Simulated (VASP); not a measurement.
A convergence study with VASP on MgI₂ (atoms displaced from the space group 164 structure): one setting is varied, all else stays as given below, so the limit is that of these other settings. The cell's lengths are 1 % over those of the tabulated start and one atom is moved, so it is off equilibrium.

```
CELL_PARAMETERS angstrom
      2.09575    -3.62995     0.00000
      2.09575     3.62995     0.00000
      0.00000     0.00000     6.92860
ATOMIC_POSITIONS crystal
  Mg 0.00000 0.00000 0.00000
  I  0.33333 0.66667 0.24200
  I  0.68112 0.34779 0.75800
```

The numbers are results of PBE GGA, VASP's PBE PAW potentials (set 64) (plane waves; VASP), not measurements. The tightest run used: 1000 eV cut-off, 7×7×4 Γ-centred mesh, Gaussian smearing of 0.050 eV, potentials Mg I.

Question: The settings run are ENCUT = 150; ENCUT = 200; ENCUT = 250; ENCUT = 300; ENCUT = 350; ENCUT = 400; ENCUT = 450; ENCUT = 500; ENCUT = 550; ENCUT = 600; ENCUT = 650; ENCUT = 700; ENCUT = 750; ENCUT = 800; ENCUT = 850; ENCUT = 1000. From which on does the stress (every component) stay within 0.1 GPa of the tightest run?

Answer: From ENCUT = 250 on: it is off by 0.01 there and by no more than 0.1 in any finer run, while ENCUT = 200 is off by 0.12.
| setting | E (eV/atom) | pressure (GPa) | largest force (eV/Å) | plane waves | difference judged (GPa) |
|---|---|---|---|---|---|
| ENCUT = 150 | -2.5650 | -0.28 | 0.106 | 458 | 0.68 |
| ENCUT = 200 | -2.5677 | 0.28 | 0.117 | 699 | 0.12 |
| ENCUT = 250 | -2.5689 | 0.39 | 0.116 | 972 | 0.01 |
| ENCUT = 300 | -2.5693 | 0.38 | 0.117 | 1256 | 0.01 |
| ENCUT = 350 | -2.5693 | 0.38 | 0.118 | 1585 | 0.02 |
| ENCUT = 400 | -2.5693 | 0.39 | 0.118 | 1930 | 0.01 |
| ENCUT = 450 | -2.5693 | 0.39 | 0.118 | 2316 | 0.00 |
| ENCUT = 500 | -2.5693 | 0.39 | 0.118 | 2726 | 0.00 |
| ENCUT = 550 | -2.5694 | 0.39 | 0.118 | 3106 | 0.00 |
| ENCUT = 600 | -2.5694 | 0.39 | 0.118 | 3568 | 0.00 |
| ENCUT = 650 | -2.5694 | 0.39 | 0.118 | 4002 | 0.00 |
| ENCUT = 700 | -2.5694 | 0.40 | 0.118 | 4466 | 0.00 |
| ENCUT = 750 | -2.5694 | 0.40 | 0.118 | 4951 | 0.00 |
| ENCUT = 800 | -2.5694 | 0.39 | 0.118 | 5456 | 0.00 |
| ENCUT = 850 | -2.5694 | 0.39 | 0.118 | 5950 | 0.00 |
| ENCUT = 1000 | -2.5694 | 0.40 | 0.118 | 7620 | 0.00 |

Left out are rungs that failed or repeat a setting and relaxations that didn't move; long series are thinned to 24 rows.

The compound is MgI2 in the 1T layered structure. The cell was not relaxed at this level, it is distorted from the ideal structure.
